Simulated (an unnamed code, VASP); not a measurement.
# ZnB2H46C20O12F8 in two plane-wave programs

One calculation is typed for both programs; each brings its own data sets. How far apart do they land? The cell is taken from a series of runs on this material, whose earlier steps may have relaxed, scaled, displaced or heated it; both programs get it as it stands.

Program: the unnamed code. Level of theory: plane waves, with VASP 6.6.1 beside it; PBE. Results are calculated unless marked as measured.

### 1. The structure

The cell holds 89 atoms: 20 C, 12 O, 46 H, 2 B, 8 F and 1 Zn. Cell: a = 10.052 Å, b = 10.052 Å, c = 10.052 Å, α = 90.0°, β = 90.0°, γ = 90.0°.

### 2. The unnamed code: single point, PBE

The unnamed code runs on its default PAW (the set named soft_2) files.

A single point takes one fixed geometry, so differences don't come from the geometry; what else differs is listed under the comparison.

input.yaml reads:

```yaml
crystal:
  lattice:
    - [10.05242, 0.0, 0.0]
    - [0.0, 10.05242, 0.0]
    - [0.0, 0.0, 10.05242]
  atoms:
    - { symbol: C, position: [0.68836, 0.32802, 0.80365] }
    - { symbol: O, position: [0.81951, 0.28655, 0.7545] }
    - { symbol: C, position: [0.8568, 0.16645, 0.81413] }
    - { symbol: C, position: [0.80072, 0.05183, 0.74231] }
    - { symbol: O, position: [0.672, 0.0234, 0.80169] }
    - { symbol: C, position: [0.64484, 0.88453, 0.76814] }
    - { symbol: H, position: [0.67737, 0.43664, 0.78362] }
    - { symbol: H, position: [0.60765, 0.2735, 0.74714] }
    - { symbol: H, position: [0.68178, 0.30672, 0.91397] }
    - { symbol: H, position: [0.96111, 0.15065, 0.80787] }
    - { symbol: H, position: [0.83657, 0.17027, 0.92068] }
    - { symbol: H, position: [0.87384, 0.97305, 0.75178] }
    - { symbol: H, position: [0.78664, 0.0584, 0.63375] }
    - { symbol: H, position: [0.65131, 0.87114, 0.65907] }
    - { symbol: H, position: [0.54392, 0.8695, 0.80326] }
    - { symbol: H, position: [0.71028, 0.82167, 0.82314] }
    - { symbol: C, position: [0.18625, 0.61508, 0.42016] }
    - { symbol: O, position: [0.10999, 0.643, 0.30222] }
    - { symbol: C, position: [0.19276, 0.70963, 0.20993] }
    - { symbol: C, position: [0.12402, 0.84184, 0.17703] }
    - { symbol: O, position: [0.99737, 0.80967, 0.12893] }
    - { symbol: C, position: [0.96165, 0.91206, 0.03755] }
    - { symbol: H, position: [0.11662, 0.56633, 0.49344] }
    - { symbol: H, position: [0.2756, 0.55529, 0.40415] }
    - { symbol: H, position: [0.22397, 0.70733, 0.46108] }
    - { symbol: H, position: [0.29281, 0.73897, 0.24032] }
    - { symbol: H, position: [0.20279, 0.64664, 0.11541] }
    - { symbol: H, position: [0.18341, 0.88526, 0.08862] }
    - { symbol: H, position: [0.12059, 0.90678, 0.2586] }
    - { symbol: H, position: [0.85704, 0.90988, 0.01243] }
    - { symbol: H, position: [0.99773, 0.87586, 0.93978] }
    - { symbol: H, position: [0.00601, 0.00771, 0.0584] }
    - { symbol: C, position: [0.44053, 0.06373, 0.00437] }
    - { symbol: O, position: [0.33149, 0.14782, 0.05619] }
    - { symbol: C, position: [0.29165, 0.25987, 0.97484] }
    - { symbol: C, position: [0.37547, 0.38624, 0.99561] }
    - { symbol: O, position: [0.32968, 0.48907, 0.90622] }
    - { symbol: C, position: [0.37572, 0.48166, 0.7719] }
    - { symbol: H, position: [0.41167, 0.01934, 0.91177] }
    - { symbol: H, position: [0.52895, 0.12268, 0.9816] }
    - { symbol: H, position: [0.47016, 0.98412, 0.06562] }
    - { symbol: H, position: [0.29108, 0.22282, 0.8733] }
    - { symbol: H, position: [0.18689, 0.28708, 0.98776] }
    - { symbol: H, position: [0.47949, 0.35812, 0.97351] }
    - { symbol: H, position: [0.35932, 0.41707, 0.09192] }
    - { symbol: H, position: [0.32138, 0.56118, 0.7093] }
    - { symbol: H, position: [0.34796, 0.38828, 0.72728] }
    - { symbol: H, position: [0.48066, 0.49933, 0.76597] }
    - { symbol: C, position: [0.81089, 0.20643, 0.32622] }
    - { symbol: C, position: [0.86391, 0.33884, 0.27353] }
    - { symbol: O, position: [0.93942, 0.31343, 0.15219] }
    - { symbol: C, position: [0.95727, 0.4373, 0.09276] }
    - { symbol: O, position: [0.92094, 0.5477, 0.14296] }
    - { symbol: O, position: [0.99954, 0.41792, 0.96292] }
    - { symbol: C, position: [0.00611, 0.54514, 0.88888] }
    - { symbol: H, position: [0.76907, 0.22395, 0.42308] }
    - { symbol: H, position: [0.89368, 0.13458, 0.32802] }
    - { symbol: H, position: [0.74371, 0.15938, 0.26155] }
    - { symbol: H, position: [0.78316, 0.40997, 0.25443] }
    - { symbol: H, position: [0.93513, 0.38057, 0.34838] }
    - { symbol: H, position: [0.09348, 0.60645, 0.92042] }
    - { symbol: H, position: [0.01417, 0.53441, 0.78087] }
    - { symbol: H, position: [0.92227, 0.59369, 0.91271] }
    - { symbol: C, position: [0.18003, 0.98972, 0.67587] }
    - { symbol: C, position: [0.12457, 0.06839, 0.55818] }
    - { symbol: O, position: [0.18567, 0.19534, 0.53598] }
    - { symbol: C, position: [0.30743, 0.19192, 0.48173] }
    - { symbol: O, position: [0.36161, 0.08736, 0.45491] }
    - { symbol: O, position: [0.33756, 0.31667, 0.44469] }
    - { symbol: C, position: [0.46672, 0.32304, 0.38534] }
    - { symbol: H, position: [0.1367, 0.89761, 0.70162] }
    - { symbol: H, position: [0.18361, 0.05426, 0.7655] }
    - { symbol: H, position: [0.2852, 0.96852, 0.65812] }
    - { symbol: H, position: [0.12815, 0.01213, 0.46432] }
    - { symbol: H, position: [0.01821, 0.08646, 0.5745] }
    - { symbol: H, position: [0.45972, 0.28437, 0.28388] }
    - { symbol: H, position: [0.50607, 0.42671, 0.40284] }
    - { symbol: H, position: [0.52929, 0.25952, 0.45182] }
    - { symbol: B, position: [0.81533, 0.76938, 0.46453] }
    - { symbol: F, position: [0.83737, 0.64547, 0.40054] }
    - { symbol: F, position: [0.68217, 0.78278, 0.43809] }
    - { symbol: F, position: [0.86972, 0.83504, 0.35331] }
    - { symbol: F, position: [0.90553, 0.78827, 0.56845] }
    - { symbol: B, position: [0.62007, 0.67143, 0.13477] }
    - { symbol: F, position: [0.7464, 0.7338, 0.15124] }
    - { symbol: F, position: [0.4982, 0.72213, 0.10315] }
    - { symbol: F, position: [0.61937, 0.56642, 0.23745] }
    - { symbol: F, position: [0.66672, 0.60341, 0.02068] }
    - { symbol: Zn, position: [0.90448, 0.7045, 0.24059] }
kpoints:
  mp_grid: { grid: [1, 1, 1] }
hamiltonian:
  xc: pbe
scf:
  occupations: { method: fermi_dirac, width: 0.05 }
output:
  forces: true
  eigenvalues: true
  populations: true
  stress: true
```

On the command line:

```console
$ dft run input.yaml --threads 4 --pin off --max-ram 8192MiB --backend cpu --events-out ev --progress --plain --runs-dir out
```

Numbers of over 12 decimals in the logs are rounded to 6 here.

The log of the run:

```text
Engine: dft, x86_64-unknown-linux-gnu
Pseudopotentials: kind: paw
Pseudopotential: C, paw, valence charge 4, recommended cutoff 420 eV (normal), C.paw
Pseudopotential: O, paw, valence charge 6, recommended cutoff 420 eV (normal), O.paw
Pseudopotential: H, paw, valence charge 1, recommended cutoff 420 eV (normal), H.paw
Pseudopotential: B, paw, valence charge 3, recommended cutoff 420 eV (normal), B.paw
Pseudopotential: F, paw, valence charge 7, recommended cutoff 420 eV (normal), F.paw
Pseudopotential: Zn, paw, valence charge 12, recommended cutoff 420 eV (normal), Zn.paw
Functional definition: PBE
  parameter kappa = 0.804
  parameter beta = 0.066725
  exchange = pbe_x(kappa = kappa, mu = beta*pi^2/3)
  correlation = pbe_c(beta = beta)
Crystal: 89 atoms, lattice volume = 1015.809 Å³
Basis set: ecut = 420 eV, 19933 PW (Γ), exchange–correlation on 144×144×144 points (8 copies of the dense FFT grid, shifted against one another)
Bands: 225, of which v1, the nominal top of the filled ones, is band 136 counted from 1 (135 counted from 0)
Symmetry: 1 space group operations
Space group: P1 (ITA 1), of the structure as read, at distance tolerance 1.0e-4 Å
k-points: 1
Non-local potential: C, projectors of the file, l = 0: 2, l = 1: 2, l = 2: 1
Non-local potential: O, projectors of the file, l = 0: 2, l = 1: 2, l = 2: 1
Non-local potential: H, projectors of the file, l = 0: 2, l = 1: 1
Non-local potential: B, projectors of the file, l = 0: 2, l = 1: 2, l = 2: 1
Non-local potential: F, projectors of the file, l = 0: 2, l = 1: 2, l = 2: 1
Non-local potential: Zn, projectors of the file, l = 0: 2, l = 1: 2, l = 2: 3, l = 3: 1
PAW form: soft (Blöchl's): semilocal exchange-correlation on the pseudo side does not see the compensation charge
PAW one-centre angular grid: C, 110 points (default); XC on 64 Gauss nodes
PAW one-centre angular grid: O, 110 points (default); XC on 64 Gauss nodes
PAW one-centre angular grid: H, 110 points (default); XC on 64 Gauss nodes
PAW one-centre angular grid: B, 110 points (default); XC on 64 Gauss nodes
PAW one-centre angular grid: F, 110 points (default); XC on 64 Gauss nodes
PAW one-centre angular grid: Zn, 590 points (default); XC on 64 Gauss nodes
Initial density: superposition of atomic densities (neutral atoms: chi_scale 0, normalization atom), corrected by the library's trained network
Initial wavefunctions: pseudopotential atomic-orbital guess
Functional: x = pbe(κ = 0.804, μ = 0.219515), c = pbe(β = 0.066725)
SCF iter   1: F=—  HF=-22656.028877 eV  |F-HF|=—  |Δ(HF+E_count)|=         —  Δρ=5.15e-3  dr2=3.71e-1  ethr=1.77e-3  ⟨swp⟩=6.0  Hψ=1008  notcnv=0  defer=32
preconditioner: auto → Resta (q_TF=auto, 2.190 Å⁻¹)  ε∞=2.4  [insulator: Δε(μ)=3.872 eV  Ē_g=15.777 eV  σ=0.050 eV  W_gap=1.00  n_scr=178 (ndim 8)  ℏωp=18.6 eV  f_vac=0.318  D(μ)=0.00/eV (n_scr^D=0)  ε∞_Penn≈2.4]
SCF iter   2: F=—  HF=-22655.950888 eV  |F-HF|=—  |Δ(HF+E_count)|=   7.80e-2  Δρ=2.64e-3  dr2=9.39e-2  ethr=1.36e-4  ⟨swp⟩=2.0  Hψ=284  notcnv=0  defer=84
SCF iter   3: F=—  HF=-22655.935614 eV  |F-HF|=—  |Δ(HF+E_count)|=   1.53e-2  Δρ=1.42e-3  dr2=2.74e-2  ethr=3.45e-5  ⟨swp⟩=2.0  Hψ=267  notcnv=0  defer=84
SCF iter   4: F=—  HF=-22655.928653 eV  |F-HF|=—  |Δ(HF+E_count)|=   6.96e-3  Δρ=5.17e-4  dr2=3.71e-3  ethr=1.01e-5  ⟨swp⟩=2.0  Hψ=276  notcnv=0  defer=84
SCF iter   5: F=—  HF=-22655.927784 eV  |F-HF|=—  |Δ(HF+E_count)|=   8.69e-4  Δρ=2.79e-4  dr2=7.91e-4  ethr=1.36e-6  ⟨swp⟩=2.0  Hψ=387  notcnv=0  defer=84
SCF iter   6: F=—  HF=-22655.927660 eV  |F-HF|=—  |Δ(HF+E_count)|=   1.24e-4  Δρ=1.31e-4  dr2=1.50e-4  ethr=2.91e-7  ⟨swp⟩=2.0  Hψ=270  notcnv=0  defer=84
SCF iter   7: F=—  HF=-22655.927635 eV  |F-HF|=—  |Δ(HF+E_count)|=   2.52e-5  Δρ=3.46e-5  dr2=1.18e-5  ethr=5.52e-8  ⟨swp⟩=2.0  Hψ=270  notcnv=0  defer=84
SCF iter   8: F=—  HF=-22655.928520 eV  |F-HF|=—  |Δ(HF+E_count)|=   8.85e-4  Δρ=1.92e-5  dr2=3.33e-6  ethr=4.33e-9  ⟨swp⟩=2.0  Hψ=276  notcnv=0  defer=84
SCF iter   9: F=—  HF=-22655.928520 eV  |F-HF|=—  |Δ(HF+E_count)|=   1.68e-7  Δρ=6.28e-6  dr2=3.93e-7  ethr=1.23e-9  ⟨swp⟩=2.0  Hψ=268  notcnv=0  defer=84
SCF iter  10: F=-22655.928520 eV  HF=-22655.928520 eV  |F-HF|=1.62e-8  |Δ(HF+E_count)|=   2.58e-8  Δρ=2.42e-6  dr2=5.86e-8  ethr=3.68e-11  ⟨swp⟩=15.0  Hψ=1584  notcnv=0
SCF 1 converged in 10 iterations: F = -22655.928520 eV  dr2 = 5.86e-8
  greatest PAW one-centre occupation: 0.995 electrons in one spin orbital (limit 2), on the Zn atom at site 88 (counted from 0), in its partial waves of l = 2
SCF converged after 10 iterations
Free energy (F): -22655.928520 eV
Harris-Foulkes:  -22655.928520 eV  (|F-HF|=1.62e-8)
Internal energy: -22655.928520 eV  (E = F + TS)
E sigma→0 (E₀):  -22655.928520 eV
Fermi energy:    1.059299 eV
--- Per-component energies (eV) ---
  E_band       = -2426.602737
  E_kinetic    = 6457.141554
[...]
atom  10  H      1.58527038     0.64541224    -0.24691318
  atom  11  H     -0.41499432    -0.41996078     0.33736765
  atom  12  H     -0.04063536    -1.06986706     0.40637898
  atom  13  H      0.14899364     0.70003181    -0.03808207
  atom  14  H     -0.06943878    -0.18900761     0.31931574
  atom  15  H     -0.39637869    -0.40316099    -0.07296115
  atom  16  H      0.74421566    -0.82689959     0.33302922
  atom  17  C     -1.05839388    -0.40370419     1.17561475
  atom  18  O      1.45873893    -0.47348261     0.79292992
  atom  19  C     -0.30752646     0.73504477    -2.05140589
  atom  20  C      2.99757411    -1.72417844    -2.79295313
  atom  21  O      0.97445482     2.71714062    -1.94357592
  atom  22  C     -0.52649738    -1.12931363    -2.34972577
  atom  23  H      0.70731528     0.33457497    -0.63811089
  atom  24  H     -0.22141375    -0.48261697    -0.45470740
  atom  25  H     -0.07569688     0.63646745     0.40388622
  atom  26  H      0.22719985    -0.54054206     0.57644006
  atom  27  H     -0.04512936     0.70716734     1.02418590
  atom  28  H     -0.57519564    -0.19969514     1.40153644
  atom  29  H     -0.09047723     1.24313624     1.34304833
  atom  30  H     -0.74330401     0.38858952     0.92202012
  atom  31  H      0.63447421     0.37699030     0.06228611
  atom  32  H     -0.16104184     0.40946737     0.42970233
  atom  33  C     -0.78368405     2.52507289    -0.92520940
[...]
atom  82  F      1.09776628     6.88440841     1.15738198
  atom  83  F     -1.72637358    -0.02115110     0.26075088
  atom  84  B      0.94371406    -4.57545703    -1.07713118
  atom  85  F     -2.05515224     3.56323771     0.52323687
  atom  86  F      0.21481475     1.23811880     1.05551292
  atom  87  F     -0.81838323     1.44291966    -0.23936328
  atom  88  F     -1.00523400    -1.24092356    -1.92255137
  atom  89  Zn     1.25610858    -3.27183847    -1.02724571
  max |Σ_I F_I| component: 2.38e-4 eV/Å
--- Stress (GPa, compression-positive) ---
        3.673678       0.783608      -1.023032
        0.783607       2.902997       0.623443
       -1.023028       0.623444       2.983620
  P = ⅓ Tr σ = 3.1868 GPa (31.868 kbar)
--- Band table (eV) ---
  k-point 0: bands = [... 132 lower, -1.4973, -1.1229, -0.9442, -0.6155, 2.7340, 3.6761, 4.0448, 4.3480, ... 85 higher]
--- Löwdin populations: 89 sites ---
  site symbol       q [e]
     0      C      4.2096
     1      O      6.3463
     2      C      4.0568
     3      C      4.0732
     4      O      6.3613
     5      C      4.2320
     6      H      0.7996
     7      H      0.8314
     8      H      0.8418
     9      H      0.8020
    10      H      0.8268
    11      H      0.8408
    12      H      0.8246
    13      H      0.8195
    14      H      0.7935
    15      H      0.8111
    16      C      4.2273
    17      O      6.3660
    18      C      4.0625
    19      C      4.0679
    20      O      6.3855
    21      C      4.2492
    22      H      0.7928
    23      H      0.7987
[...]
81      F      7.4188
    82      F      7.3411
    83      B      2.0968
    84      F      7.4084
    85      F      7.3261
    86      F      7.4087
    87      F      7.4196
    88     Zn     10.3990
  spilling = 0.012050 (of n_electrons = 272.000000)
```

It took 5 s on 4 threads of Intel Xeon 6975P-C (Granite Rapids), shared host; peak memory 1.2 GiB.

Reading the cycles: dr2 is the Hartree energy of the density residual (eV), the measure of convergence; HF is the Harris–Foulkes estimate of the energy, which meets the free energy F at convergence.

The run ends at a pressure of 3.19 GPa, with forces up to 7.1 eV/Å.

(Continued in part 2 of 2.)

[Lines on the potential files, build, host, timing and source positions are cut from VASP's logs without a mark.]

[Logs are printed without paths, hosts, clocks, repeated set-up lines and the standing remarks that a program may print on its own settings, such as how far it seeks lower states.]

[Hosts, paths, dates, database ids (printed as entryN), source tags and the programs' standing remarks are cut or masked in the printed files.]

[VASP runs that did not converge can be left out without a line of their own.]
